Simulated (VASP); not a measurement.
Input:

```
CELL_PARAMETERS angstrom
      1.90549    -3.30041     0.00000
      1.90549     3.30041     0.00000
      0.00000     0.00000     6.37768
ATOMIC_POSITIONS crystal
  Zr 0.00000 0.00000 0.00000
  Se 0.33333 0.66667 0.24474
  Se 0.66667 0.33333 0.75526
```

Level of theory: r2SCAN meta-GGA, VASP's PBE PAW potentials (set 64) (plane waves; VASP 6.6.1). Run with 400 eV cut-off, 8×8×4 Γ-centred mesh, tetrahedra with Blöchl corrections, potentials Zr_sv Se.

Question: Give the energies of bands 7 to 15 at the high-symmetry points, in eV from the valence-band maximum.

Answer: 
| band | Γ | M | K | A | L | H |
|---|---|---|---|---|---|---|
| 7 | -4.52 | -4.50 | -3.61 | -3.56 | -4.58 | -3.60 |
| 8 | -2.69 | -2.94 | -3.47 | -2.65 | -3.46 | -3.60 |
| 9 | -2.69 | -2.57 | -3.47 | -2.65 | -2.62 | -3.31 |
| 10 | -0.08 | -2.49 | -2.23 | -1.87 | -2.48 | -2.23 |
| 11 | 0.00 | -1.98 | -2.23 | -0.12 | -1.04 | -2.00 |
| 12 | 0.00 | -1.27 | -1.75 | -0.12 | -1.02 | -2.00 |
| 13 | 1.43 | 0.94 | 2.13 | 1.41 | 0.77 | 2.18 |
| 14 | 1.43 | 2.91 | 2.96 | 1.41 | 2.91 | 2.63 |
| 15 | 1.99 | 3.29 | 2.96 | 2.39 | 3.27 | 2.63 |

The gap is indirect, 0.76 eV, from the valence maximum at Γ to the conduction minimum at L.

The compound is ZrSe2 in the 1T layered structure. It was relaxed first, which changed the volume by +6 %.
